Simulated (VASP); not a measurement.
Computed with HSE06 screened hybrid, VASP's PBE PAW potentials (set 64) (plane waves; VASP 6.6.1).

VASP ran on this input.

File KPOINTS:
```
Automatic mesh
0
Gamma
1 1 1
0 0 0
```

### POSCAR
```
Ga37N35
1
    4.8683178924    -8.4321738171     0.0000000000
    4.8683178924     8.4321738171     0.0000000000
    0.0000000000     0.0000000000    10.5562839808
Ga N
37 35
Direct
  0.2253519451   0.1124950699   0.2487820285
  0.1096816630   0.2215789626   0.0026348689
  0.2176765406   0.1097390687   0.7527386265
  0.1104237718   0.2223438844   0.4985834960
  0.2249441301   0.4462622697   0.2492135912
  0.1115419563   0.5560172221   0.0023979840
  0.2179345625   0.4431406591   0.7527993836
  0.1130961466   0.5580939159   0.5003661317
  0.2225310165   0.7779823766   0.2498835922
  0.1114097002   0.8891413049   0.0025184767
  0.2232312909   0.7791594949   0.7511024771
  0.1116515683   0.8883747429   0.4999408827
  0.5538928030   0.1127767817   0.2488708325
  0.4433792896   0.2199774844   0.9903181501
  0.5589185104   0.1098568479   0.7525549669
  0.4311028104   0.1972571795   0.5146774753
  0.5561464855   0.4452198996   0.2214307365
  0.4428330483   0.5574023596   0.9901357543
  0.5584619359   0.4472442459   0.4321918378
  0.5576474994   0.4473148530   0.7425808422
  0.4258226507   0.5592817849   0.5108919007
  0.5533509752   0.7741449331   0.2494471608
  0.4447743973   0.8892253861   0.0025010590
  0.5573634706   0.7826699163   0.7519489573
  0.4442313076   0.8886102294   0.4998697791
  0.8882896015   0.1101150598   0.2524202882
  0.7786686286   0.2217197034   0.0026746114
  0.8888572835   0.1110761789   0.7496062060
  0.7788402370   0.2232144972   0.4985233233
  0.8885140270   0.4465616624   0.2493779590
  0.7816859004   0.5575442606   0.9901745538
  0.8929663813   0.4433423176   0.7528537093
  0.8018930602   0.5609271785   0.5111671036
  0.8878881071   0.7742547140   0.2494906794
  0.7782532204   0.8897438835   0.0025445664
  0.8927571185   0.7830029055   0.7521796680
  0.7760016799   0.8847520585   0.4992935857
  0.2172265105   0.1063339863   0.4373080299
  0.1108660673   0.2219724754   0.1906463052
  0.2179747692   0.1095504415   0.9387011462
  0.1106677490   0.2226553374   0.6870968870
  0.2112315598   0.4425513628   0.4364334477
  0.1116601798   0.5561673012   0.1889458118
  0.2174516098   0.4416216955   0.9387465984
  0.1128519660   0.5578803057   0.6885821442
  0.2234953584   0.7792909540   0.4379828542
  0.1114167763   0.8892273809   0.1895812822
  0.2227558182   0.7783991728   0.9392077027
  0.1128905042   0.8902311859   0.6879652290
  0.5555740003   0.1071682139   0.4375875438
  0.4403859551   0.2142445390   0.1748073095
  0.5583784507   0.1096455630   0.9386144114
  0.4412760177   0.2158669132   0.7005455706
  0.4398184415   0.5598199337   0.1741579951
  0.5562192648   0.4452575811   0.9333148555
  0.4401350455   0.5603591174   0.6998516942
  0.5536908869   0.7804295988   0.4381057699
  0.4450162904   0.8893942684   0.1897561409
  0.5582565601   0.7827721189   0.9382635659
  0.4446404475   0.8901876664   0.6879255303
  0.8869890219   0.1077971217   0.4396753527
  0.7778107433   0.2222135745   0.1906886136
  0.8887585906   0.1108709701   0.9387423550
  0.7788799449   0.2228633359   0.6870686425
  0.8995535563   0.4433611808   0.4365670693
  0.7872058958   0.5600504470   0.1740617671
  0.8913115224   0.4417125206   0.9387911274
  0.7882958824   0.5608440403   0.7004402604
  0.8947842759   0.7815637127   0.4379598945
  0.7773245654   0.8878238685   0.1906708584
  0.8914592746   0.7829362204   0.9384192082
  0.7781157766   0.8891306015   0.6874457798
```

INCAR:
```
! general
SYSTEM   = Ga37N35
PREC     = Normal
ENCUT    = 400   ! plane-wave cut-off (eV)
LREAL    = Auto
LASPH    = .TRUE.
ISYM     = 0
NELECT   = 289.0

! electronic loop
EDIFF    = 1E-5   ! SCF stop (eV)
NELM     = 50
NELMIN   = 4
ALGO     = Normal
LMAXMIX  = 4   ! l cut-off of mixed one-centre charges

! smearing
ISMEAR   = 0   ! Gaussian
SIGMA    = 0.05   ! width (eV)

! functional
GGA      = PE
LHFCALC  = .TRUE.
AEXX     = 0.25
HFSCREEN = 0.2
PRECFOCK = Fast

! spin
ISPIN    = 2   ! spin-polarised
MAGMOM   = 72*0.0139
NUPDOWN  = 1

! ions
ISIF     = 0

! output
LWAVE    = .FALSE.
LCHARG   = .FALSE.
LORBIT   = 10
```

POTCAR, in this order: Ga N (PBE.64 set). Program: vasp_gam. Read from the step before: WAVECAR.

Output

### OUTCAR
```
 ion  position               nearest neighbor table
   1  0.225  0.112  0.249-  51 1.98  47 1.98  39 1.99  38 1.99  13 3.20  10 3.21   2 3.22  17 3.24
                             9 3.24   4 3.25   5 3.25  12 3.26  26 3.27  34 3.29  14 3.29  16 3.30
   2  0.110  0.222  0.003-  44 1.97  40 1.98  63 1.98  39 1.98   1 3.22   5 3.22  27 3.22   3 3.22
                            35 3.23  26 3.23   7 3.23  10 3.25   6 3.25  28 3.26  14 3.26  18 3.26
   3  0.218  0.110  0.753-  40 1.96  53 1.97  49 1.97  41 1.98  16 3.10  14 3.15  36 3.17  28 3.21
                             2 3.22  10 3.23   7 3.24  11 3.25  12 3.26   4 3.26  20 3.30  15 3.32
   4  0.110  0.222  0.499-  42 1.97  61 1.98  38 1.99  41 1.99  21 3.18  26 3.20  29 3.23   5 3.24
                            28 3.24   1 3.25  16 3.26   8 3.26  12 3.26   3 3.26   7 3.27  37 3.27
   5  0.225  0.446  0.249-  54 1.98  42 1.98  43 1.99  39 1.99  22 3.20   6 3.21   2 3.22   4 3.24
                             9 3.24  21 3.24  17 3.24   1 3.25   8 3.25  26 3.28  30 3.28  18 3.29
   6  0.112  0.556  0.002-  43 1.97  67 1.98  44 1.98  48 1.99   9 3.21   5 3.21  30 3.21  32 3.22
                             7 3.22  18 3.22  31 3.22  10 3.24  23 3.24   2 3.25  27 3.25  11 3.25
   7  0.218  0.443  0.753-  56 1.96  44 1.96  45 1.97  41 1.98  21 3.10  18 3.14  32 3.17  28 3.22
                             6 3.22   2 3.23   3 3.24   8 3.25  11 3.25   4 3.27  20 3.29  24 3.31
   8  0.113  0.558  0.500-  65 1.92  42 1.93  46 1.98  45 1.99  21 3.04  33 3.05  25 3.22  12 3.22
                             9 3.23  11 3.24   7 3.25  32 3.25   5 3.25   4 3.26  30 3.26  29 3.26
   9  0.223  0.778  0.250-  43 1.98  47 1.98  58 1.98  46 1.99   6 3.21  23 3.21  10 3.21   8 3.23
                            12 3.23  25 3.23  30 3.24  22 3.24  34 3.24   5 3.24  13 3.24   1 3.24
  10  0.111  0.889  0.003-  71 1.97  47 1.97  40 1.98  48 1.99   1 3.21   9 3.21  34 3.22  31 3.22
                            36 3.22   3 3.23  14 3.23   6 3.24   2 3.25  23 3.25  35 3.25  11 3.25
  11  0.223  0.779  0.751-  45 1.98  49 1.98  60 1.98  48 1.99  24 3.24  36 3.24   8 3.24  12 3.24
                            25 3.24  32 3.24  15 3.24  23 3.25   3 3.25   7 3.25  10 3.25   6 3.25
  12  0.112  0.888  0.500-  69 1.94  38 1.95  46 1.97  49 1.98  16 3.06  33 3.11   8 3.22   9 3.23
                            25 3.24  11 3.24  36 3.24  34 3.25  37 3.25   1 3.26   3 3.26   4 3.26
  13  0.554  0.113  0.249-  51 1.97  58 1.98  62 1.99  50 1.99   1 3.20  23 3.21  27 3.22  17 3.24
                             9 3.24  29 3.25  30 3.25  25 3.25  26 3.27  14 3.29  22 3.29  16 3.31
  14  0.443  0.220  0.990-  51 1.95  52 1.98  40 1.98  55 1.99  17 3.09   3 3.15  15 3.15  10 3.23
                            23 3.23  20 3.24  27 3.26   2 3.26  18 3.29  13 3.29   1 3.29  31 3.29
  15  0.559  0.110  0.753-  52 1.96  53 1.96  60 1.97  64 1.98  16 3.10  14 3.15  24 3.18  28 3.21
                            27 3.23  23 3.23  11 3.24  32 3.25  25 3.26  29 3.26  20 3.29   3 3.32
  16  0.431  0.197  0.515-  53 1.97  38 1.99  50 1.99  19 2.28  12 3.06  25 3.08   3 3.10  15 3.10
                            20 3.20   4 3.26  29 3.27   1 3.30  13 3.31
  17  0.556  0.445  0.221-  51 2.01  54 2.01  66 2.01  19 2.22  14 3.09  31 3.09  18 3.09  22 3.23
                            34 3.23  13 3.24  30 3.24   1 3.24   5 3.24
  18  0.443  0.557  0.990-  54 1.94  44 1.98  59 1.98  55 1.99  17 3.09   7 3.14  24 3.15   6 3.22
                            23 3.22  20 3.23  35 3.25   2 3.26  14 3.29  22 3.29   5 3.29  31 3.30
  19  0.558  0.447  0.432-  33 2.22  17 2.22  21 2.23  16 2.28  20 3.28
  20  0.558  0.447  0.743-  68 2.00  56 2.00  53 2.00  55 2.01  33 3.20  21 3.20  16 3.20  31 3.22
                            18 3.23  14 3.24  36 3.27  24 3.27  19 3.28  32 3.29   7 3.29  15 3.29
...
```

File OSZICAR:
```
       N       E                     dE             d eps       ncg     rms          rms(c)
DAV:   1    -0.500849405234E+03   -0.50085E+03   -0.22629E+01   750   0.125E+01    0.963E+00
DAV:   2    -0.501014729885E+03   -0.16532E+00   -0.75768E-01   831   0.147E+00    0.662E+00
DAV:   3    -0.500967676978E+03    0.47053E-01   -0.21141E-02   840   0.365E-01    0.384E+00
DAV:   4    -0.500947268549E+03    0.20408E-01   -0.14853E-02   834   0.222E-01    0.218E+00
DAV:   5    -0.500941199476E+03    0.60691E-02   -0.40839E-03   843   0.116E-01    0.121E+00
DAV:   6    -0.500939004249E+03    0.21952E-02   -0.92223E-04   834   0.687E-02    0.672E-01
DAV:   7    -0.500938264608E+03    0.73964E-03   -0.35231E-04   843   0.458E-02    0.373E-01
DAV:   8    -0.500938024856E+03    0.23975E-03   -0.10434E-04   834   0.254E-02    0.207E-01
DAV:   9    -0.500937949292E+03    0.75564E-04   -0.36267E-05   663   0.142E-02    0.114E-01
DAV:  10    -0.500937928276E+03    0.21015E-04   -0.13865E-05   438   0.860E-03    0.626E-02
DAV:  11    -0.500937923967E+03    0.43094E-05   -0.57076E-06   483   0.456E-03
   1 F= -.50093792E+03 E0= -.50093792E+03  d E =-.331619E-12  mag=     1.0000
```

**OUTCAR**
```
------------------------ aborting loop because EDIFF is reached ----------------------------------------
  volume of cell :      866.68
      direct lattice vectors                 reciprocal lattice vectors
     4.868317892 -8.432173817  0.000000000     0.102704879 -0.059296690  0.000000000
     4.868317892  8.432173817  0.000000000     0.102704879  0.059296690  0.000000000
     0.000000000  0.000000000 10.556283981     0.000000000  0.000000000  0.094730305
  FREE ENERGIE OF THE ION-ELECTRON SYSTEM (eV)
  ---------------------------------------------------
  free  energy   TOTEN  =      -500.9379239669 eV

  energy  without entropy=     -500.9379239669  energy(sigma->0) =     -500.93792397

  exchange ACFDT corr.  =         0.00000000  see jH, gK, PRB 81, 115126

 total charge

# of ion       s       p       d       tot
------------------------------------------
    1        1.032   1.394   0.382   2.808
    2        1.035   1.418   0.391   2.844
    3        1.041   1.448   0.405   2.893
    4        1.030   1.396   0.384   2.810
    5        1.031   1.394   0.382   2.807
    6        1.038   1.424   0.393   2.854
    7        1.041   1.452   0.407   2.900
    8        1.048   1.504   0.435   2.987
    9        1.036   1.414   0.389   2.839
   10        1.037   1.420   0.392   2.849
   11        1.034   1.406   0.386   2.826
   12        1.044   1.471   0.416   2.931
   13        1.031   1.393   0.382   2.807
   14        1.035   1.435   0.403   2.873
   15        1.040   1.446   0.404   2.891
   16        1.102   1.418   0.334   2.854
   17        1.107   1.439   0.316   2.862
   18        1.035   1.438   0.405   2.879
   19        1.306   1.939   0.085   3.331
   20        1.020   1.336   0.367   2.723
   21        1.119   1.465   0.322   2.905
   22        1.031   1.391   0.381   2.803
   23        1.037   1.419   0.391   2.847
   24        1.040   1.448   0.405   2.894
   25        1.043   1.465   0.412   2.920
   26        1.033   1.404   0.385   2.822
   27        1.035   1.418   0.391   2.844
   28        1.035   1.399   0.382   2.816
   29        1.030   1.394   0.383   2.806
   30        1.031   1.392   0.382   2.805
   31        1.036   1.439   0.406   2.880
   32        1.041   1.452   0.407   2.900
   33        1.121   1.474   0.320   2.916
   34        1.031   1.391   0.381   2.802
   35        1.035   1.416   0.390   2.841
   36        1.041   1.450   0.406   2.896
   37        1.029   1.394   0.383   2.807
   38        1.248   2.450   0.000   3.698
   39        1.247   2.449   0.000   3.696
   40        1.246   2.464   0.000   3.710
   41        1.248   2.450   0.000   3.698
   42        1.244   2.478   0.000   3.721
   43        1.246   2.457   0.000   3.703
   44        1.246   2.465   0.000   3.711
   45        1.249   2.456   0.000   3.705
   46        1.248   2.458   0.000   3.706
   47        1.247   2.455   0.000   3.701
   48        1.247   2.448   0.000   3.695
   49        1.249   2.455   0.000   3.704
   50        1.249   2.445   0.000   3.694
   51        1.250   2.455   0.000   3.705
   52        1.246   2.463   0.000   3.709
   53        1.255   2.453   0.000   3.707
   54        1.250   2.456   0.000   3.706
   55        1.251   2.438   0.000   3.689
   56        1.254   2.453   0.000   3.707
   57        1.248   2.443   0.000   3.691
   58        1.247   2.454   0.000   3.701
   59        1.246   2.463   0.000   3.710
   60        1.249   2.455   0.000   3.704
   61        1.246   2.455   0.000   3.701
   62        1.247   2.449   0.000   3.696
   63        1.247   2.450   0.000   3.697
   64        1.248   2.450   0.000   3.697
   65        1.244   2.477   0.000   3.721
   66        1.250   2.456   0.000   3.706
   67        1.246   2.465   0.000   3.711
   68        1.254   2.454   0.000   3.708
   69        1.248   2.447   0.000   3.695
   70        1.247   2.449   0.000   3.696
   71        1.246   2.464   0.000   3.710
   72        1.247   2.451   0.000   3.698
--------------------------------------------------
tot         82.575 139.123  13.981 235.679

 magnetization (x)

# of ion       s       p       d       tot
------------------------------------------
    1       -0.001  -0.002  -0.000  -0.003
    2       -0.000   0.000  -0.000   0.000
    3        0.000   0.001   0.001   0.002
    4       -0.000  -0.001   0.000  -0.001
    5       -0.000   0.000   0.000   0.000
    6       -0.000   0.000   0.000  -0.000
    7        0.000   0.001   0.000   0.001
    8       -0.000   0.000  -0.000  -0.000
    9       -0.000  -0.000   0.000  -0.000
   10       -0.000  -0.000  -0.000  -0.000
   11       -0.000  -0.000  -0.000  -0.000
   12       -0.003   0.004   0.006   0.007
   13       -0.001  -0.002  -0.000  -0.003
...
```
(Selected blocks of OUTCAR.)

The cell is charged, with a uniform compensating background. The supercell is sampled at Γ alone, which is coarse: total energies, pressure and levels can be off, energies of defects by several tenths of an eV.

The cell is a supercell with a defect, built from GaN (wurtzite): Ga_N, charge -3. The cell's shape comes from a PBE relaxation.
